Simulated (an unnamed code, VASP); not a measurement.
# MoS2: VASP beside the unnamed code, part 2 of 2

One calculation is typed for both programs; each brings its own data sets. How far apart do they land? The cell is taken from a series of runs on this material, whose earlier steps may have relaxed, scaled, displaced or heated it; both programs get it as it stands.

VASP 6.6.1 and the unnamed code.

So far: Starting point; VASP: zone-centre phonons, PBEsol, pair 1.

**3. The unnamed code: zone-centre phonons, PBEsol, pair 1**

Level of this step: the unnamed code beside VASP: Kohn-Sham DFT, plane waves, PBEsol (unnamed code).

The unnamed code runs on its PAW soft_1 files.

The same cell, functional and mesh now go to the unnamed code, which takes its cutoff from its data sets.

input.yaml reads:

```yaml
crystal:
  lattice:
    - [3.1406000642, 0.0, 0.0]
    - [-1.5703000321, 2.8558314107, 0.0]
    - [0.0, 0.0, 30.0]
  atoms:
    - { symbol: Mo, position: [0.3349474004, 0.6698948007, 0.3333333333] }
    - { symbol: S, position: [0.6658596332, 0.3317192663, 0.384391374] }
    - { symbol: S, position: [0.6658596332, 0.3317192663, 0.2822752926] }
  periodic: [true, true, false]
kpoints:
  mp_grid: { grid: [12, 12, 1] }
hamiltonian:
  xc: pbesol
  pseudopotentials: { kind: paw, paw: { folder: soft_1 }, xc_functional: pbe }
scf:
  occupations: { method: fixed }
output:
  eigenvalues: true
phonons:
  method: dfpt
```

The run is started by

```console
dft run input.yaml --threads 4 --pin off --max-ram 16384MiB --backend cpu --events-out ev --progress --plain --runs-dir out
```

Numbers of over 12 decimals in the logs are rounded to 6 here.

The program printed:

```text
zone centre: on kpoints.mp_grid the ground state, and the responses unless they are solved on pairs of k-points, stand on 43 of the mesh's 144 k-points, reduced under 2 symmetry operations, with k and −k counted as one. Each operation leaves every solved displacement unchanged or reverses it
Engine: dft, x86_64-unknown-linux-gnu
Pseudopotentials: kind: paw
Pseudopotential: Mo, paw, valence charge 14, recommended cutoff 420 eV (normal), soft_1/Mo.paw
Pseudopotential: S, paw, valence charge 6, recommended cutoff 420 eV (normal), soft_1/S.paw
Functional definition: PBEsol
  exchange = pbesol_x
  correlation = pbesol_c
Crystal: 3 atoms, lattice volume = 269.071 Å³
Basis set: ecut = 420 eV, 5281 PW (Γ), exchange–correlation on 48×48×432 points (8 copies of the dense FFT grid, shifted against one another)
Bands: 17, of which v1, the nominal top of the filled ones, is band 13 counted from 1 (12 counted from 0)
Symmetry: 4 space group operations
k-points: 43 of 144 (irreducible under 2 space group operations, time reversal used)
Non-local potential: Mo, projectors of the file, l = 0: 3, l = 1: 2, l = 2: 2, l = 3: 1
Non-local potential: S, projectors of the file, l = 0: 2, l = 1: 2, l = 2: 1
PAW form: soft (Blöchl's): semilocal exchange-correlation on the pseudo side does not see the compensation charge
PAW frozen core: Mo, regenerated for the run's functional, and the local potential with it (the file was generated under x = pbe(κ = 0.804, μ = 0.219515), c = pbe(β = 0.066725))
PAW frozen core: S, regenerated for the run's functional, and the local potential with it (the file was generated under x = pbe(κ = 0.804, μ = 0.219515), c = pbe(β = 0.066725))
PAW one-centre angular grid: Mo, 590 points (default); XC on 64 Gauss nodes
PAW one-centre angular grid: S, 110 points (default); XC on 64 Gauss nodes
Initial density: superposition of atomic densities (neutral atoms: chi_scale 0, normalization atom)
Initial wavefunctions: pseudopotential atomic-orbital guess
Functional: x = pbesol(κ = 0.804, μ = 0.123457), c = pbesol(β = 0.046)
SCF iter   1: F=—  HF=-6671.617966 eV  |F-HF|=—  |Δ(HF+E_count)|=         —  Δρ=3.97e-2  dr2=6.54e0  ethr=3.10e-3  ⟨swp⟩=7.7  Hψ=5278  notcnv=0  defer=70
preconditioner: auto → none  [insulator: Δε(μ)=1.507 eV  Ē_g=8.866 eV  n_scr=16 (ndim 8)  ℏωp=9.6 eV  f_vac=0.761  ε∞_Penn≈2.2]
SCF iter   2: F=—  HF=-6673.108226 eV  |F-HF|=—  |Δ(HF+E_count)|=    1.49e0  Δρ=5.65e-2  dr2=2.34e1  ethr=3.10e-3  ⟨swp⟩=6.0  Hψ=3082  notcnv=0  defer=69  recentre
SCF iter   3: F=—  HF=-6670.393203 eV  |F-HF|=—  |Δ(HF+E_count)|=    2.72e0  Δρ=1.95e-2  dr2=1.56e0  ethr=3.10e-3  ⟨swp⟩=6.0  Hψ=2724  notcnv=0  defer=75
SCF iter   4: F=—  HF=-6670.096961 eV  |F-HF|=—  |Δ(HF+E_count)|=   2.96e-1  Δρ=5.06e-3  dr2=3.23e-2  ethr=3.10e-3  ⟨swp⟩=4.0  Hψ=2010  notcnv=0  defer=74
SCF iter   5: F=—  HF=-6670.090140 eV  |F-HF|=—  |Δ(HF+E_count)|=   6.82e-3  Δρ=7.50e-4  dr2=2.20e-3  ethr=1.24e-4  ⟨swp⟩=3.6  Hψ=1736  notcnv=0  defer=85
SCF iter   6: F=—  HF=-6670.089662 eV  |F-HF|=—  |Δ(HF+E_count)|=   4.77e-4  Δρ=1.35e-4  dr2=4.23e-5  ethr=8.45e-6  ⟨swp⟩=4.1  Hψ=1818  notcnv=0  defer=86
SCF iter   7: F=—  HF=-6670.089656 eV  |F-HF|=—  |Δ(HF+E_count)|=   6.60e-6  Δρ=2.93e-5  dr2=1.17e-6  ethr=1.63e-7  ⟨swp⟩=3.7  Hψ=1671  notcnv=0  defer=85
SCF iter   8: F=—  HF=-6670.089648 eV  |F-HF|=—  |Δ(HF+E_count)|=   7.68e-6  Δρ=5.92e-6  dr2=4.55e-8  ethr=4.51e-9  ⟨swp⟩=3.4  Hψ=1672  notcnv=0  defer=85
SCF iter   9: F=—  HF=-6670.089648 eV  |F-HF|=—  |Δ(HF+E_count)|=   1.76e-8  Δρ=1.84e-6  dr2=1.20e-8  ethr=1.75e-10  ⟨swp⟩=3.6  Hψ=1696  notcnv=0  defer=85
SCF iter  10: F=-6670.089648 eV  HF=-6670.089648 eV  |F-HF|=1.06e-10  |Δ(HF+E_count)|=  1.69e-10  Δρ=1.75e-7  dr2=9.55e-11  ethr=1.00e-12  ⟨swp⟩=21.7  Hψ=10681  notcnv=0
SCF 1 converged in 10 iterations: F = -6670.089648 eV  dr2 = 9.55e-11
  greatest PAW one-centre occupation: 0.999 electrons in one spin orbital (limit 2), on the Mo atom at site 0 (counted from 0), in its partial waves of l = 0
DFPT response loops at Γ: preconditioner auto → none (the input reference at scf.mixing.eps_inf says where Resta's filter doesn't serve); β = 0.50; Broyden in place of MSR1
SCF converged after 10 iterations
Free energy (F): -6670.089648 eV
Harris-Foulkes:  -6670.089648 eV  (|F-HF|=1.06e-10)
Internal energy: -6670.089648 eV  (E = F + TS)
E sigma→0 (E₀):  -6670.089648 eV
Fermi energy:    -5.854147 eV
--- Per-component energies (eV) ---
  E_band       = -577.848017
  E_kinetic    = 632.346084
  E_local      = -43343.947882  (includes V_loc(G=0)·N_el)
  E_nonlocal   = 219.007038
  E_hartree    = 21239.148893
  E_xc         = -350.885091
  E_vxc        = -383.897592  (∫ρ·V_xc dr)
  E_paw        = -4338.488963  (= ΣΔE_a)
  E_vpaw       = -179.653995  (= ΣTr[D̂ρ^β])
  E_aug_tail   = 0.000043  (compensation charges beyond the density's cutoff)
  E_ewald      = 19272.397031
  E_core_change = 0.333199  (= ΣΔE_core)
  E_smearing   = -0.000000  (= −TS)
  E_closure    = 0.000000  (closes the sum)
  Σ components = -6670.089648   (vs F -6670.089648, Δ=0.00e0)
--- Band table (eV; the first three rows and the last of 43) ---
  k-point 0: bands = [... 9 lower, -7.8718, -7.5735, -7.5159, -5.8541, -3.4667, -3.2145, -3.1870, -2.7809]
  k-point 1: bands = [... 9 lower, -8.3694, -7.6519, -7.2208, -5.9430, -3.5533, -3.4552, -3.0226, -2.8913]
  k-point 2: bands = [... 9 lower, -8.1687, -7.9781, -7.0820, -6.2720, -3.7859, -3.5330, -3.1621, -2.6300]
  k-point 42: bands = [... 9 lower, -9.2683, -8.8307, -7.4686, -6.7392, -3.8231, -3.0953, -2.9907, -1.4430]
--- Phonons (Γ-DFPT): 6 representative perturbations + reference, on 43 of 144 k-points (Σ response iterations 27) ---
  k mesh reduced under 2 symmetry operations, with k and −k counted as one. Each operation leaves every solved displacement unchanged or reverses it
  ASR residual: 1.547e-4 → 0.000e0 eV/Å²; symmetrization residual: 6.407e-6 eV/Å²
  ASR residual per site (eV/Å²): 1.55e-4 7.34e-5 7.34e-5
  Γ frequencies (cm⁻¹): 0.00 0.00 0.00 273.56 282.07 365.17 379.64 405.04 459.99
  non-analytic LO–TO correction: not included (Born effective charges unavailable; polar crystals: no LO–TO splitting at Γ)
```

**4. Side by side**

Known differences besides the potentials themselves: fixed occupations in the unnamed code, narrow Gaussian smearing in VASP; the unnamed code cuts the interaction across the vacuum, VASP repeats the sheet without a dipole correction; the cutoff is 420 eV in the unnamed code and 500 eV in VASP; the unnamed code makes its cores anew for this functional, VASP keeps those of its PBE data sets. Total energies have different zeros and are not compared.

Both answers:

```csv
quantity,unnamed code,VASP,difference
optical mode 1 (cm⁻¹),273.6,273.4,+0.08 %
optical mode 2 (cm⁻¹),282.1,282.0,+0.03 %
optical mode 3 (cm⁻¹),365.2,365.0,+0.04 %
optical mode 4 (cm⁻¹),379.6,379.4,+0.07 %
optical mode 5 (cm⁻¹),405.0,404.5,+0.14 %
optical mode 6 (cm⁻¹),460.0,459.9,+0.02 %
```

Modes are paired by rising frequency, not by their patterns, so a pair may set unlike modes beside each other; they are those without the splitting of longitudinal modes. Where the cell holds vacuum, a pressure given here is an average over it and none of the material.

**5. VASP: zone-centre phonons, PBEsol, pair 2**

Second derivatives magnify differences that forces hide, and they need a tight electronic threshold.

INCAR reads:

```
SYSTEM = MoS2
PREC = Accurate
ENCUT = 500
EDIFF = 1E-08
NELM = 120
ISMEAR = 0
SIGMA = 0.01
LREAL = .FALSE.
ALGO = Normal
GGA = PS
NBANDS = 19
LASPH = .TRUE.
LORBIT = 11
LWAVE = .FALSE.
LCHARG = .FALSE.
ISIF = 2
IBRION = 8
GGA_COMPAT = .FALSE.
EFERMI = MIDGAP
NELMDL = -8
KPAR = 2
```

POSCAR reads:

```
MoS2
1.0
    3.2348180661      0.0000000000      0.0000000000
   -1.6174090330      2.8014346219      0.0000000000
    0.0000000000      0.0000000000     30.0000000000
Mo S
1 2
Direct
    0.3333333333      0.6666666667      0.3333333333
    0.6666666666      0.3333333334      0.3842411196
    0.6666666666      0.3333333334      0.2824255470
```

KPOINTS reads:

```
Automatic mesh
0
Gamma
12 12 1
0 0 0
```

Potentials, in the order of the species: Mo_sv and S (PBE family, release 64).

The run is started by

```console
mpirun -np 2 vasp_std
```

The program printed:

```text
[banner, memory and clock lines left out]
running    2 mpi-ranks, on    1 nodes
[...]
[... a notice as in an earlier step ...]

 LDA part: xc-table for (Slater+PW92), standard interpolation
 POSCAR, INCAR and KPOINTS ok, starting setup
[...]
entering main loop
       N       E                     dE             d eps       ncg     rms          rms(c)
DAV:   1     0.147836300916E+03    0.14784E+03   -0.12548E+04  1018   0.988E+02
DAV:   2    -0.110219564476E+02   -0.15886E+03   -0.15514E+03  1000   0.215E+02
DAV:   3    -0.247603215379E+02   -0.13738E+02   -0.13668E+02  1024   0.580E+01
DAV:   4    -0.249258040949E+02   -0.16548E+00   -0.16489E+00   928   0.706E+00
[...]
DAV:  28    -0.233467767835E+02   -0.49175E-07    0.62078E-10   511   0.565E-05    0.199E-05
DAV:  29    -0.233467767965E+02   -0.13008E-07    0.73461E-10   504   0.310E-05    0.810E-06
DAV:  30    -0.233467767982E+02   -0.16735E-08    0.81159E-10   472   0.139E-05
   1 F= -.23346777E+02 E0= -.23346777E+02  d E =0.000000E+00
[...]
RMM:  11    -0.929155935818E-01   -0.11347E-06   -0.25865E-08  5627   0.949E-05    0.519E-06
RMM:  12    -0.929156276096E-01   -0.34028E-07    0.87557E-08  5430   0.834E-05    0.909E-07
RMM:  13    -0.929156263341E-01    0.12755E-08    0.42653E-08  5360   0.787E-05    0.584E-07
 first order change of Fermi-energy   0.15687E-03
 force on displaced ion       2 direction 1 :  -9.364   0.000   0.000
 Linear response progress:
  Degree of freedom:   4/  4
       N       E                     dE             d eps       ncg     rms          rms(c)
RMM:   1    -0.170084658218E+00   -0.17008E+00   -0.11498E-01  1792   0.184E+00
RMM:   2    -0.153496474002E+00    0.16588E-01   -0.14476E-02  1214   0.595E-01    0.329E-01
RMM:   3    -0.153575465824E+00   -0.78992E-04   -0.11593E-03  1151   0.179E-01    0.239E-01
RMM:   4    -0.153733747595E+00   -0.15828E-03   -0.37697E-04  1128   0.110E-01    0.536E-02
[...]
RMM:  16    -0.153734747368E+00   -0.29051E-07    0.74004E-08  1373   0.992E-05    0.534E-06
RMM:  17    -0.153734772947E+00   -0.25578E-07   -0.18113E-08  1387   0.925E-05    0.557E-06
RMM:  18    -0.153734775555E+00   -0.26085E-08   -0.43193E-08  1354   0.821E-05    0.191E-06
 first order change of Fermi-energy   0.25733E+00
 force on displaced ion       2 direction 3 :  -0.000   0.000 -16.912
 Linear response finished
```

OUTCAR, selected parts (step 5):

```text
  Total       -2.6406346     -2.6406346     -0.0180511     -0.0000000      0.0000000      0.0000000
  in kB      -15.5620669    -15.5620669     -0.1063805     -0.0000000      0.0000000      0.0000000
  external PRESSURE =     -10.4101715 kB  Pullay stress =       0.0000000 kB

 POSITION                                       TOTAL-FORCE (eV/Angst)
 -----------------------------------------------------------------------------------
     -0.00000      1.86762     10.00000        -0.000000      0.000000     -0.000000
      1.61741      0.93381     11.52723        -0.000000      0.000000      0.001805
      1.61741      0.93381      8.47277         0.000000      0.000000     -0.001805
 -----------------------------------------------------------------------------------
    total drift:                                0.000001     -0.000000      0.000004

[... 2 further parts left out ...]
```

**6. The unnamed code: zone-centre phonons, PBEsol, pair 2**

The same cell, functional and mesh now go to the unnamed code, which takes its cutoff from its data sets.

The cell is taken from a series of runs on this material, whose earlier steps may have relaxed, scaled, displaced or heated it; both programs get it as it stands.

input.yaml, the sections that differ from step 3:

```yaml
crystal:
  lattice:
    - [3.2348180661, 0.0, 0.0]
    - [-1.617409033, 2.8014346219, 0.0]
    - [0.0, 0.0, 30.0]
  atoms:
    - { symbol: Mo, position: [0.3333333333, 0.6666666667, 0.3333333333] }
    - { symbol: S, position: [0.6666666667, 0.3333333333, 0.3842411196] }
    - { symbol: S, position: [0.6666666667, 0.3333333333, 0.2824255471] }
  periodic: [true, true, false]
# kpoints, hamiltonian, scf, output, phonons: as in step 3
```

The run is started by

```console
dft run input.yaml --threads 4 --pin off --max-ram 16384MiB --backend cpu --events-out ev --progress --plain --runs-dir out
```

The program printed:

```text
[...]
Crystal: 3 atoms, lattice volume = 271.864 Å³
Basis set: ecut = 420 eV, 5417 PW (Γ), exchange–correlation on 48×48×432 points (8 copies of the dense FFT grid, shifted against one another)
Bands: 17, of which v1, the nominal top of the filled ones, is band 13 counted from 1 (12 counted from 0)
Symmetry: 12 space group operations
k-points: 43 of 144 (irreducible under 2 space group operations, time reversal used)
[...]
k-point 2: bands = [... 9 lower, -8.4652, -8.2442, -7.0181, -6.1846, -3.6548, -3.5666, -3.4331, -2.7870]
  k-point 42: bands = [... 9 lower, -9.1644, -8.9567, -7.5253, -6.6379, -3.9824, -3.3679, -2.9108, -1.5257]
[...]
ASR residual: 1.525e-4 → 0.000e0 eV/Å²; symmetrization residual: 6.886e-6 eV/Å²
  ASR residual per site (eV/Å²): 1.52e-4 1.28e-4 1.28e-4
  Γ frequencies (cm⁻¹): 0.00 0.00 0.00 276.64 276.64 370.88 370.88 402.23 457.62
[...]
[key lines of the parts left out:]
SCF converged after 10 iterations
Free energy (F): -6670.095337 eV
Fermi energy:    -5.812849 eV
```

**7. Comparison**

Both answers:

```csv
quantity,unnamed code,VASP,difference
optical mode 1 to 2 (cm⁻¹),276.6,276.5,+0.05 %
optical mode 3 to 4 (cm⁻¹),370.9,370.7,+0.04 %
optical mode 5 (cm⁻¹),402.2,401.7,+0.14 %
optical mode 6 (cm⁻¹),457.6,457.5,+0.02 %
```

Modes are paired by rising frequency, not by their patterns, so a pair may set unlike modes beside each other; they are those without the splitting of longitudinal modes. Where the cell holds vacuum, a pressure given here is an average over it and none of the material.

**8. VASP: zone-centre phonons, PBEsol, pair 3**

Second derivatives magnify differences that forces hide, and they need a tight electronic threshold.

INCAR is that of step 5.

POSCAR reads:

```
MoS2
1.0
    3.2662240668      0.0000000000      0.0000000000
   -1.6331120334      2.8286330163      0.0000000000
    0.0000000000      0.0000000000     30.0000000000
Mo S
1 2
Direct
    0.3333333333      0.6666666667      0.3333333333
    0.6666666666      0.3333333334      0.3839178218
    0.6666666666      0.3333333334      0.2827488447
```

KPOINTS is that of step 5.

The run is started by

```console
mpirun -np 2 vasp_std
```

The program printed:

```text
[... set-up lines as in an earlier step ...]
 entering main loop
       N       E                     dE             d eps       ncg     rms          rms(c)
DAV:   1     0.146704400158E+03    0.14670E+03   -0.12499E+04  1026   0.986E+02
DAV:   2    -0.108468148498E+02   -0.15755E+03   -0.15340E+03  1035   0.209E+02
DAV:   3    -0.247481629660E+02   -0.13901E+02   -0.13844E+02  1030   0.571E+01
DAV:   4    -0.249094012768E+02   -0.16124E+00   -0.16070E+00   945   0.692E+00
[...]
DAV:  28    -0.232882467217E+02   -0.43201E-07    0.65588E-10   511   0.576E-05    0.200E-05
DAV:  29    -0.232882467330E+02   -0.11300E-07    0.79152E-10   472   0.296E-05    0.653E-06
DAV:  30    -0.232882467346E+02   -0.15634E-08    0.83942E-10   484   0.135E-05
   1 F= -.23288247E+02 E0= -.23288247E+02  d E =0.000000E+00
 Linear response reoptimize wavefunctions to high precision
DAV:   1    -0.232882467356E+02   -0.10486E-08    0.85285E-10   473   0.878E-06
DAV:   2    -0.232882467356E+02    0.72760E-11    0.87402E-10   505   0.327E-06
 Linear response DOF=           4
 Linear response progress:
[...]
RMM:  11    -0.934331422886E-01   -0.10937E-06   -0.36999E-08  5543   0.457E-05    0.526E-06
RMM:  12    -0.934331750818E-01   -0.32793E-07    0.35073E-08  5334   0.348E-05    0.857E-07
RMM:  13    -0.934331752248E-01   -0.14291E-09    0.98067E-09  5352   0.299E-05    0.657E-07
 first order change of Fermi-energy   0.16099E-03
 force on displaced ion       2 direction 1 :  -9.084  -0.000   0.000
 Linear response progress:
  Degree of freedom:   4/  4
       N       E                     dE             d eps       ncg     rms          rms(c)
RMM:   1    -0.168409099044E+00   -0.16841E+00   -0.11326E-01  1789   0.183E+00
RMM:   2    -0.152094942924E+00    0.16314E-01   -0.14459E-02  1211   0.592E-01    0.318E-01
RMM:   3    -0.152166820030E+00   -0.71877E-04   -0.11656E-03  1156   0.177E-01    0.230E-01
RMM:   4    -0.152307787385E+00   -0.14097E-03   -0.35245E-04  1130   0.107E-01    0.521E-02
[...]
RMM:  16    -0.152317975641E+00   -0.18856E-07   -0.46717E-08  1381   0.617E-05    0.493E-06
RMM:  17    -0.152318006192E+00   -0.30551E-07    0.22932E-08  1378   0.516E-05    0.404E-06
RMM:  18    -0.152318006952E+00   -0.75973E-09   -0.26170E-08  1359   0.442E-05    0.219E-06
 first order change of Fermi-energy   0.27926E+00
 force on displaced ion       2 direction 3 :   0.000  -0.000 -16.666
 Linear response finished
```

From OUTCAR (step 8):

```text
  Total       -3.4551881     -3.4551881     -0.0167043     -0.0000000      0.0000000      0.0000000
  in kB      -19.9727766    -19.9727766     -0.0965595     -0.0000000      0.0000000      0.0000000
  external PRESSURE =     -13.3473709 kB  Pullay stress =       0.0000000 kB

 POSITION                                       TOTAL-FORCE (eV/Angst)
 -----------------------------------------------------------------------------------
     -0.00000      1.88576     10.00000        -0.000000     -0.000000      0.000000
      1.63311      0.94288     11.51753         0.000000      0.000000      0.002260
      1.63311      0.94288      8.48247        -0.000000      0.000000     -0.002260
 -----------------------------------------------------------------------------------
    total drift:                                0.000001     -0.000000      0.000013

[... 1 part as in an earlier step ...]

[... 1 further part left out ...]
```

**9. The unnamed code: zone-centre phonons, PBEsol, pair 3**

The same cell, functional and mesh now go to the unnamed code, which takes its cutoff from its data sets.

The cell is taken from a series of runs on this material, whose earlier steps may have relaxed, scaled, displaced or heated it; both programs get it as it stands.

input.yaml, the sections that differ from step 6:

```yaml
crystal:
  lattice:
    - [3.2662240668, 0.0, 0.0]
    - [-1.6331120334, 2.8286330163, 0.0]
    - [0.0, 0.0, 30.0]
  atoms:
    - { symbol: Mo, position: [0.3333333333, 0.6666666667, 0.3333333333] }
    - { symbol: S, position: [0.6666666667, 0.3333333333, 0.3839178219] }
    - { symbol: S, position: [0.6666666667, 0.3333333333, 0.2827488448] }
  periodic: [true, true, false]
# kpoints, hamiltonian, scf, output, phonons: as in step 6
```

The run is started by

```console
dft run input.yaml --threads 4 --pin off --max-ram 16384MiB --backend cpu --events-out ev --progress --plain --runs-dir out
```

The program printed:

```text
[...]
Crystal: 3 atoms, lattice volume = 277.168 Å³
Basis set: ecut = 420 eV, 5525 PW (Γ), exchange–correlation on 48×48×432 points (8 copies of the dense FFT grid, shifted against one another)
Bands: 17, of which v1, the nominal top of the filled ones, is band 13 counted from 1 (12 counted from 0)
Symmetry: 12 space group operations
k-points: 43 of 144 (irreducible under 2 space group operations, time reversal used)
[...]
k-point 2: bands = [... 9 lower, -8.5590, -8.3099, -7.0025, -6.1552, -3.6748, -3.6540, -3.5039, -2.8918]
  k-point 42: bands = [... 9 lower, -9.1273, -8.9589, -7.4980, -6.6861, -4.1068, -3.4658, -2.9520, -1.6389]
[...]
ASR residual: 1.661e-4 → 0.000e0 eV/Å²; symmetrization residual: 8.568e-6 eV/Å²
  ASR residual per site (eV/Å²): 1.66e-4 1.33e-4 1.33e-4
  Γ frequencies (cm⁻¹): 0.00 0.00 0.00 272.93 272.93 364.72 364.72 400.66 452.05
[...]
[key lines of the parts left out:]
SCF converged after 10 iterations
Free energy (F): -6670.036535 eV
Fermi energy:    -5.751766 eV
```

**10. Comparison**

The two programs side by side:

```csv
quantity,unnamed code,VASP,difference
optical mode 1 to 2 (cm⁻¹),272.9,272.8,+0.05 %
optical mode 3 to 4 (cm⁻¹),364.7,364.6,+0.03 %
optical mode 5 (cm⁻¹),400.7,400.2,+0.12 %
optical mode 6 (cm⁻¹),452.1,452.0,+0.01 %
```

Modes are paired by rising frequency, not by their patterns, so a pair may set unlike modes beside each other; they are those without the splitting of longitudinal modes. Where the cell holds vacuum, a pressure given here is an average over it and none of the material.

**11. Results**

```
r.m.s. difference of the optical zone-centre modes, each program's sorted by frequency (zone-centre phonons, PBEsol, pair 1) : 0.28 cm⁻¹
r.m.s. difference of the optical zone-centre modes, each program's sorted by frequency (zone-centre phonons, PBEsol, pair 2) : 0.26 cm⁻¹
r.m.s. difference of the optical zone-centre modes, each program's sorted by frequency (zone-centre phonons, PBEsol, pair 3) : 0.22 cm⁻¹
```

What this shows: The r.m.s. difference of the optical zone-centre modes, each program's sorted by frequency is 0.28 cm⁻¹ (zone-centre phonons, PBEsol, pair 1). How closely two codes agree says nothing of how well the functional describes the real material.

[Lines on the potential files, build, host, timing and source positions are cut from VASP's logs without a mark.]

[Logs are printed without paths, hosts, clocks, repeated set-up lines and the standing remarks that a program may print on its own settings, such as how far it seeks lower states.]

[Hosts, paths, dates, database ids (printed as entryN), source tags and the programs' standing remarks are cut or masked in the printed files.]

[VASP runs that did not converge can be left out without a line of their own.]
